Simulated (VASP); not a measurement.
Input:

```
PbF2
1.0
    0.00000     3.04053     2.95468
    2.95554     0.00000     2.95468
    2.95554     3.04053     0.00000
Pb F
1 2
Direct
  0.00000   0.00000   0.00000
  0.25000   0.25000   0.25000
  0.74033   0.75967   0.75967
```

Computed with PBE GGA, VASP's PBE PAW potentials (set 64) (plane waves; VASP 6.6.1). Run with 520 eV cut-off, 6×6×6 Γ-centred mesh, Gaussian smearing of 0.050 eV, potentials Pb_d F.

**Question.** Which forces act on the atoms, in eV/Å?

**Answer.** 
```csv
atom,Fx,Fy,Fz
Pb1,0.040,0.000,0.000
F2,0.104,0.000,0.000
F3,-0.144,0.000,0.000
```

**Question.** Give the stress tensor in GPa (positive for a compressed cell).

**Answer.** 
```
 1.53   0.00   0.00
 0.00  -0.02   0.44
 0.00   0.44   1.52
```
The pressure is its mean diagonal, 1.01 GPa.

The compound is PbF2 in the fluorite structure, the β form. The cell was not relaxed at this level, atoms are displaced from their ideal sites.
